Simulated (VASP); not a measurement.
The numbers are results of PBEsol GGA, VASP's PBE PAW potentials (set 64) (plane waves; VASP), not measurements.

A VASP calculation is set up with these files.

File POSCAR:
```
HgS
1.0
  0.0000000000   2.6981798579   2.6981798579
  2.6981798579   0.0000000000   2.6981798579
  2.6981798579   2.6981798579   0.0000000000
Hg S
1 1
Cart
  0.0000000000   0.0000000000   0.0000000000
  1.3490899290   1.3490899290   1.3490899290
```

INCAR:
```
SYSTEM = HgS
PREC = Accurate
ENCUT = 500
EDIFF = 1E-6
NELM = 100
ALGO = Normal
LREAL = .FALSE.
LASPH = .TRUE.
ISMEAR = 1
SIGMA = 0.1
GGA = PS
LMAXMIX = 6
LWAVE = .FALSE.
LCHARG = .FALSE.
IBRION = 2
ISIF = 3
NSW = 40
EDIFFG = -0.02
PSTRESS = 300
```

KPOINTS:
```
Automatic mesh
0
Gamma
12 12 12
0 0 0
```

POTCAR, in this order: Hg S (PBE.64 set). Program: vasp_std.

What VASP printed:

### OSZICAR
```
       N       E                     dE             d eps       ncg     rms          rms(c)
DAV:   1     0.116197287869E+03    0.11620E+03   -0.91064E+03  1920   0.126E+03
DAV:   2    -0.574323411890E+00   -0.11677E+03   -0.11074E+03  2117   0.295E+02
DAV:   3    -0.489383273165E+01   -0.43195E+01   -0.43044E+01  2272   0.591E+01
DAV:   4    -0.492373093631E+01   -0.29898E-01   -0.29893E-01  2052   0.516E+00
DAV:   5    -0.492411089309E+01   -0.37996E-03   -0.37995E-03  2287   0.581E-01    0.198E+01
DAV:   6    -0.445530283457E+01    0.46881E+00   -0.95090E-01  2734   0.165E+01    0.137E+01
DAV:   7    -0.443063661652E+01    0.24666E-01   -0.29570E-01  1942   0.499E+00    0.359E+00
DAV:   8    -0.442419398781E+01    0.64426E-02   -0.44849E-02  2022   0.331E+00    0.424E-01
DAV:   9    -0.442390036075E+01    0.29363E-03   -0.40703E-03  2147   0.920E-01    0.103E-01
DAV:  10    -0.442391406391E+01   -0.13703E-04   -0.11592E-04  2092   0.119E-01    0.411E-02
DAV:  11    -0.442392027635E+01   -0.62124E-05   -0.13112E-05  2087   0.466E-02    0.643E-03
DAV:  12    -0.442392016398E+01    0.11237E-06   -0.21665E-06  1491   0.260E-02
   1 F= 0.29322769E+01 E0= 0.29322319E+01  d E =0.293228E+01
```

OUTCAR:
```
------------------------ aborting loop because EDIFF is reached ----------------------------------------
  FORCE on cell =-STRESS in cart. coord.  units (eV):
  Direction    XX          YY          ZZ          XY          YZ          ZX
  --------------------------------------------------------------------------------------
  Total        7.3396015      7.3396015      7.3396015      0.0000000     -0.0000000      0.0000000
  in kB      299.3231985    299.3231985    299.3231985      0.0000000     -0.0000000      0.0000000
  external PRESSURE =      -0.6768015 kB  Pullay stress =     300.0000000 kB
  volume of cell :       39.29
      direct lattice vectors                 reciprocal lattice vectors
     0.000000000  2.698179858  2.698179858    -0.185310108  0.185310108  0.185310108
     2.698179858  0.000000000  2.698179858     0.185310108 -0.185310108  0.185310108
     2.698179858  2.698179858  0.000000000     0.185310108  0.185310108 -0.185310108
  FREE ENERGIE OF THE ION-ELECTRON SYSTEM (eV)
  ---------------------------------------------------
  free  energy   TOTEN  =        -4.4239201640 eV

  energy  without entropy=       -4.4240550549  energy(sigma->0) =       -4.42396513
  enthalpy is  TOTEN    =         2.9322769135 eV   P V=        7.3561970775

 reached required accuracy - stopping structural energy minimisation
```
(Selected blocks of OUTCAR.)

The structure was generated: HgS was put into the zinc blende type (F-43m), which need not be its known phase. It was relaxed first under an external pressure of 30 GPa.
